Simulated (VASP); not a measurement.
**NaCl in VASP: how settings move the r2SCAN single point**

The r2SCAN single point of NaCl in the rocksalt structure, under +4.0 % equal strain in all directions is repeated with altered inputs. Which of them can be trusted?

Code: VASP 6.6.1. PAW datasets, plane waves. Computed at 0 K without zero-point motion; spin polarisation is off.

## Step 1: The system as given

The cell comes from an earlier relaxation with r2SCAN in another program.

It is cubic, Fm-3m (No. 225); a = 5.830 Å in the conventional setting, 24.76 Å³ an atom. Near Na stand 6 Cl at 2.91 Å; near Cl stand 6 Na at 2.91 Å.

The structure in full:

```cif
data_structure
_symmetry_space_group_name_H-M 'P 1'
_symmetry_Int_Tables_number 1
_cell_length_a 4.1222
_cell_length_b 4.1222
_cell_length_c 4.1222
_cell_angle_alpha 60.000
_cell_angle_beta 60.000
_cell_angle_gamma 60.000
_cell_volume 49.53
loop_
_atom_site_label
_atom_site_type_symbol
_atom_site_fract_x
_atom_site_fract_y
_atom_site_fract_z
_atom_site_occupancy
Na1 Na 0.00000 0.00000 0.00000 1
Cl1 Cl 0.50000 0.50000 0.50000 1
```

## Step 2: Baseline

File INCAR:

```
ENCUT = 520.000000
SIGMA = 0.010000
EDIFF = 1.00e-07
ALGO = Normal
METAGGA = R2SCAN
PREC = Accurate
IBRION = -1
ISIF = 2
ISMEAR = 0
NBANDS = 14
NELM = 120
NSW = 0
LASPH = .TRUE.
LCHARG = .FALSE.
LWAVE = .FALSE.
LREAL = .FALSE.
```

File KPOINTS:

```
KPOINTS created by Atomic Simulation Environment
0
Gamma
8 8 8
0 0 0
```

File POSCAR:

```
Na Cl
 1.0000000000000000
     0.0000000000000000    2.9148067784000000    2.9148067784000000
     2.9148067784000000    0.0000000000000000    2.9148067784000000
     2.9148067784000000    2.9148067784000000    0.0000000000000000
 Na  Cl
   1   1
Cartesian
  0.0000000000000000  0.0000000000000000  0.0000000000000000
  2.9148067783999996  2.9148067783999996  2.9148067783999996
```

A file KPOINTS_OPT adds named points for the levels; it doesn't enter the self-consistent loop.

Potentials: the recommended PBE PAW datasets, 14 valence electrons.

On the command line:

```sh
> mpirun -np 1 vasp_std
```

The closing lines of the self-consistent loop in OSZICAR:

```text
DAV:  13    -0.137370950969E+02   -0.56749E-06   -0.37719E-07   992   0.373E-03    0.126E-03
DAV:  14    -0.137370947986E+02    0.29832E-06   -0.73052E-09   688   0.781E-04    0.251E-04
DAV:  15    -0.137370948111E+02   -0.12545E-07   -0.12685E-09   592   0.325E-04
   1 F= -.13737095E+02 E0= -.13737095E+02  d E =-.637907E-65
```

It took 45 s on 1 MPI rank of Intel Xeon Platinum 8488C, shared host; peak memory 0.18 GiB.

Values of the reference: energy (σ→0) -13.7371 eV, pressure -2.61 GPa, gap on the mesh 5.54 eV.

## Step 3: Try 1

INCAR, as its differences from that of step 2:

```diff
@@ -10,3 +10,2 @@
 NBANDS = 14
-NELM = 120
 NSW = 0
@@ -16 +15,3 @@
 LREAL = .FALSE.
+NELECT = 13
+NELM = 84
```

KPOINTS is that of step 2.

POSCAR is that of step 2.

On the command line:

```sh
> mpirun -np 1 vasp_std
```

Standard output, without the iteration lines:

```text
POSCAR found type information on POSCAR NaCl
 POSCAR found :  2 types and       2 ions
 -----------------------------------------------------------------------------
|                                                                             |
|                                                                             |
|     You enforced a specific xc type in the INCAR file but a different       |
|     I HOPE YOU KNOW WHAT YOU ARE DOING!                                     |
|                                                                             |
 -----------------------------------------------------------------------------

 LDA part: xc-table for (None), standard interpolation
 POSCAR, INCAR and KPOINTS ok, starting setup
 FFT: planning ... GRIDC
 FFT: planning ... GRID_SOFT
 FFT: planning ... GRID
 WAVECAR not read
 entering main loop
 the old and the new charge density differ
    0.238E+00
```

OSZICAR:

```text
N       E                     dE             d eps       ncg     rms          rms(c)
DAV:   1     0.852427702474E+02    0.85243E+02   -0.63855E+03   812   0.864E+02
DAV:   2    -0.531530797775E+01   -0.90558E+02   -0.84631E+02   878   0.253E+02
DAV:   3    -0.127649116350E+02   -0.74496E+01   -0.72926E+01  1064   0.668E+01
DAV:   4    -0.128990233470E+02   -0.13411E+00   -0.13402E+00   950   0.966E+00
DAV:   5    -0.129020237030E+02   -0.30004E-02   -0.30000E-02  1106   0.146E+00    0.238E+00
DAV:   6    -0.112857950575E+02    0.16162E+01   -0.11365E+00  1004   0.778E+00    0.629E-01
DAV:   7    -0.112882154731E+02   -0.24204E-02   -0.56859E-02   974   0.226E+00    0.311E-01
DAV:   8    -0.112894216237E+02   -0.12062E-02   -0.22261E-03  1010   0.543E-01    0.138E-01
DAV:   9    -0.112899896690E+02   -0.56805E-03   -0.76638E-04   956   0.284E-01    0.488E-02
DAV:  10    -0.112899703933E+02    0.19276E-04   -0.77536E-05  1042   0.825E-02    0.569E-03
DAV:  11    -0.112899692948E+02    0.10984E-05   -0.22150E-06  1042   0.144E-02    0.166E-03
DAV:  12    -0.112899676129E+02    0.16819E-05   -0.10347E-06  1004   0.733E-03    0.178E-03
DAV:  13    -0.112899674926E+02    0.12028E-06   -0.93455E-08  1010   0.221E-03    0.221E-04
DAV:  14    -0.112899677958E+02   -0.30318E-06   -0.56760E-09   634   0.660E-04    0.318E-04
DAV:  15    -0.112899677685E+02    0.27356E-07   -0.17338E-09   556   0.281E-04
   1 F= -.11289968E+02 E0= -.11289735E+02  d E =-.465303E-03
```

From OUTCAR:

```text
k-points           NKPTS =     29   k-points in BZ     NKDIM =     29   number of bands    NBANDS=     14

   NELECT =      13.0000    total number of electrons

   dimension x,y,z NGX =    32 NGY =   32 NGZ =   32
   dimension x,y,z NGXF=    64 NGYF=   64 NGZF=   64

  energy-cutoff  :      520.00
  volume of cell :       49.53
      direct lattice vectors                 reciprocal lattice vectors
     0.000000000  2.914806778  2.914806778    -0.171537957  0.171537957  0.171537957
     2.914806778  0.000000000  2.914806778     0.171537957 -0.171537957  0.171537957
     2.914806778  2.914806778  0.000000000     0.171537957  0.171537957 -0.171537957

 k-points in reciprocal lattice and weights: KPOINTS created by Atomic Simulation Env
   0.00000000  0.00000000  0.00000000       0.002
   0.12500000  0.00000000  0.00000000       0.016
   0.25000000  0.00000000  0.00000000       0.016
   0.37500000  0.00000000  0.00000000       0.016
   0.50000000  0.00000000  0.00000000       0.008
   0.12500000  0.12500000  0.00000000       0.012
   0.25000000  0.12500000  0.00000000       0.047
   0.37500000  0.12500000  0.00000000       0.047
[... 21 more k-points ...]

 E-fermi :  -3.1606

 k-point     1 :       0.0000    0.0000    0.0000
  band No.  band energies     occupation
      1     -22.2623      2.00000
      2     -22.2621      2.00000
      3     -22.2621      2.00000
      4     -16.2135      2.00000
      5      -2.9698      0.00000
      6      -2.9698      0.00000
      7      -2.9698      0.00000
      8       4.5070      0.00000
      9      10.3278      0.00000
     10      10.3278      0.00000
     11      10.3278      0.00000
     12      12.1778      0.00000
     13      12.1778      0.00000
     14      14.4174      0.00000

 k-point     2 :       0.1250    0.0000    0.0000
  band No.  band energies     occupation
      1     -22.2653      2.00000
      2     -22.2624      2.00000
      3     -22.2623      2.00000
      4     -16.1864      2.00000
      5      -3.1700      1.81497
      6      -2.9955      0.00000
      7      -2.9955      0.00000
      8       4.8841      0.00000
      9       9.8483      0.00000
     10      10.5010      0.00000
     11      10.5010      0.00000
     12      12.0038      0.00000
     13      12.0039      0.00000
     14      15.2434      0.00000

 k-point     3 :       0.2500    0.0000    0.0000
  band No.  band energies     occupation
      1     -22.2731      2.00000
      2     -22.2628      2.00000
      3     -22.2627      2.00000
      4     -16.1200      2.00000
      5      -3.6067      2.00000
      6      -3.0565      0.00000
      7      -3.0565      0.00000
      8       5.7594      0.00000
      9       9.2128      0.00000
     10      10.6013      0.00000
     11      10.6014      0.00000
     12      12.2349      0.00000
     13      12.2350      0.00000
     14      15.1589      0.00000

[... the tables of k-points 4 to 29 left out ...]

  Total       -5.6694399     -5.6694399     -5.6694399      0.0000000     -0.0000000      0.0000000
  in kB     -183.3966621   -183.3966621   -183.3966621      0.0000000     -0.0000000      0.0000000
  external PRESSURE =    -183.3966621 kB  Pullay stress =       0.0000000 kB

 POSITION                                       TOTAL-FORCE (eV/Angst)
 -----------------------------------------------------------------------------------
      0.00000      0.00000      0.00000        -0.000000     -0.000000     -0.000000
      2.91481      2.91481      2.91481         0.000000      0.000000      0.000000
 -----------------------------------------------------------------------------------
    total drift:                                0.000000     -0.000000     -0.000000

  FREE ENERGIE OF THE ION-ELECTRON SYSTEM (eV)
  ---------------------------------------------------
  free  energy   TOTEN  =       -11.2899677685 eV

  energy  without entropy=      -11.2895024651  energy(sigma->0) =      -11.28973512
```

Wall time 44 s (1 MPI rank of Intel Xeon Platinum 8488C, shared host); peak memory 0.18 GiB.

Changed: NELECT = 13, NELM = 84. The run ends normally. Its total energy is on another scale than the reference's; the pressure goes from -2.6 to -18.3 GPa. The pressure of a charged cell depends on the background and is no physical response. The cell is charged, with a uniform background to balance it.

## Step 4: Try 2

INCAR, as its differences from that of step 2:

```diff
@@ -9,3 +9,2 @@
 ISMEAR = 0
-NBANDS = 14
 NELM = 120
@@ -16 +15,3 @@
 LREAL = .FALSE.
+NBANDS = 19
+ISYM = -1
```

File KPOINTS:

```
KPOINTS created by Atomic Simulation Environment
0
Gamma
4 4 4
0 0 0
```

POSCAR is that of step 2.

On the command line:

```sh
> mpirun -np 1 vasp_std
```

Standard output, without the iteration lines:

```text
POSCAR found type information on POSCAR NaCl
 POSCAR found :  2 types and       2 ions
 -----------------------------------------------------------------------------
|                                                                             |
|                                                                             |
|     You enforced a specific xc type in the INCAR file but a different       |
|     I HOPE YOU KNOW WHAT YOU ARE DOING!                                     |
|                                                                             |
 -----------------------------------------------------------------------------

 LDA part: xc-table for (None), standard interpolation
 POSCAR, INCAR and KPOINTS ok, starting setup
 FFT: planning ... GRIDC
 FFT: planning ... GRID_SOFT
 FFT: planning ... GRID
 WAVECAR not read
 entering main loop
```

OSZICAR:

```text
N       E                     dE             d eps       ncg     rms          rms(c)
DAV:   1     0.100066151485E+03    0.10007E+03   -0.66777E+03  2435   0.737E+02
DAV:   2    -0.655725183701E+01   -0.10662E+03   -0.96683E+02  2771   0.225E+02
DAV:   3    -0.158223122581E+02   -0.92651E+01   -0.91690E+01  3068   0.628E+01
DAV:   4    -0.159651433883E+02   -0.14283E+00   -0.14269E+00  2908   0.774E+00
DAV:   5    -0.159673689598E+02   -0.22256E-02   -0.22253E-02  2957   0.105E+00    0.222E+00
DAV:   6    -0.137411040001E+02    0.22263E+01   -0.45392E-01  2525   0.532E+00    0.224E+00
DAV:   7    -0.137265516532E+02    0.14552E-01   -0.12366E-01  3207   0.204E+00    0.121E+00
DAV:   8    -0.137335379386E+02   -0.69863E-02   -0.66148E-03  2628   0.475E-01    0.457E-01
DAV:   9    -0.137360225491E+02   -0.24846E-02   -0.42869E-03  2564   0.451E-01    0.169E-01
DAV:  10    -0.137360037169E+02    0.18832E-04   -0.11257E-04  3080   0.788E-02    0.246E-01
DAV:  11    -0.137361449451E+02   -0.14123E-03   -0.13069E-04  2633   0.639E-02    0.245E-02
DAV:  12    -0.137361410563E+02    0.38888E-05   -0.35742E-06  3149   0.123E-02    0.250E-02
DAV:  13    -0.137361240475E+02    0.17009E-04   -0.26888E-06  2894   0.121E-02    0.995E-03
DAV:  14    -0.137361246090E+02   -0.56148E-06   -0.11916E-07  2793   0.254E-03    0.262E-03
DAV:  15    -0.137361245114E+02    0.97568E-07   -0.21438E-08  1583   0.108E-03
   1 F= -.13736125E+02 E0= -.13736125E+02  d E =-.118145E-45
```

OUTCAR, selected sections:

```text
k-points           NKPTS =     64   k-points in BZ     NKDIM =     64   number of bands    NBANDS=     19

   NELECT =      14.0000    total number of electrons

   dimension x,y,z NGX =    32 NGY =   32 NGZ =   32
   dimension x,y,z NGXF=    64 NGYF=   64 NGZF=   64

  energy-cutoff  :      520.00
  volume of cell :       49.53
      direct lattice vectors                 reciprocal lattice vectors
     0.000000000  2.914806778  2.914806778    -0.171537957  0.171537957  0.171537957
     2.914806778  0.000000000  2.914806778     0.171537957 -0.171537957  0.171537957
     2.914806778  2.914806778  0.000000000     0.171537957  0.171537957 -0.171537957

 k-points in reciprocal lattice and weights: KPOINTS created by Atomic Simulation Env
   0.00000000  0.00000000  0.00000000       0.016
   0.25000000  0.00000000  0.00000000       0.016
   0.50000000  0.00000000  0.00000000       0.016
  -0.25000000  0.00000000  0.00000000       0.016
   0.00000000  0.25000000  0.00000000       0.016
   0.25000000  0.25000000  0.00000000       0.016
   0.50000000  0.25000000  0.00000000       0.016
  -0.25000000  0.25000000  0.00000000       0.016
[... 56 more k-points ...]

 E-fermi :  -1.5930

 k-point     1 :       0.0000    0.0000    0.0000
  band No.  band energies     occupation
      1     -23.4161      2.00000
      2     -23.4158      2.00000
      3     -23.4158      2.00000
      4     -14.7082      2.00000
      5      -1.6917      2.00000
      6      -1.6917      2.00000
      7      -1.6917      2.00000
      8       3.8450      0.00000
      9       9.9541      0.00000
     10       9.9542      0.00000
     11       9.9542      0.00000
     12      12.0857      0.00000
     13      12.0857      0.00000
     14      13.4540      0.00000
     15      15.7218      0.00000
     16      15.7218      0.00000
     17      15.7225      0.00000
     18      22.0268      0.00000
     19      24.7529      0.00000

 k-point     2 :       0.2500    0.0000    0.0000
  band No.  band energies     occupation
      1     -23.4246      2.00000
      2     -23.4167      2.00000
      3     -23.4165      2.00000
      4     -14.5849      2.00000
      5      -2.6144      2.00000
      6      -1.8077      2.00000
      7      -1.8077      2.00000
      8       5.2387      0.00000
      9       8.7609      0.00000
     10      10.2307      0.00000
     11      10.2309      0.00000
     12      12.0144      0.00000
     13      12.0145      0.00000
     14      14.2232      0.00000
     15      17.4373      0.00000
     16      18.2332      0.00000
     17      18.2336      0.00000
     18      19.3413      0.00000
     19      20.4775      0.00000

[... the tables of k-points 3 to 64 left out ...]

  Total       -0.8010604     -0.8010630     -0.8010618      0.0007486      0.0007488      0.0007492
  in kB      -25.9129308    -25.9130155    -25.9129778      0.0242150      0.0242232      0.0242344
  external PRESSURE =     -25.9129747 kB  Pullay stress =       0.0000000 kB

 POSITION                                       TOTAL-FORCE (eV/Angst)
 -----------------------------------------------------------------------------------
      0.00000      0.00000      0.00000        -0.000001      0.000000     -0.000002
      2.91481      2.91481      2.91481         0.000001     -0.000000      0.000002
 -----------------------------------------------------------------------------------
    total drift:                                0.000001     -0.000001      0.000002

  FREE ENERGIE OF THE ION-ELECTRON SYSTEM (eV)
  ---------------------------------------------------
  free  energy   TOTEN  =       -13.7361245114 eV

  energy  without entropy=      -13.7361245114  energy(sigma->0) =      -13.73612451
```

Wall time 2 min (1 MPI rank of Intel Xeon Platinum 8488C, shared host); peak memory 0.2 GiB.

Changed: NBANDS = 19, ISYM = -1, mesh 4×4×4. VASP runs to the end. Against the reference the energy moves by +0.5 meV/atom.

## Step 5: All runs together

| run | changed | ending | energy change (meV/atom) | pressure (GPa) | gap on the mesh (eV; negative: overlap) | electronic steps | time | usable |
| --- | --- | --- | --- | --- | --- | --- | --- | --- |
| ref. | – | converged | 0 | -2.6 | 5.54 | 15 | 45 s | yes |
| 1 | NELECT = 13, NELM = 84 | converged | – | -18.3 | – | 15 | 44 s | no |
| 2 | NBANDS = 19, ISYM = -1, mesh 4×4×4 | converged | 0.5 | -2.6 | 5.54 | 15 | 2 min | yes |

What this shows: Of 2 altered inputs, 1 ended normally on a faulty or unsound input, 1 gave usable results. «NBANDS = 19, ISYM = -1, mesh 4×4×4» moves the energy by 0.5 meV/atom.
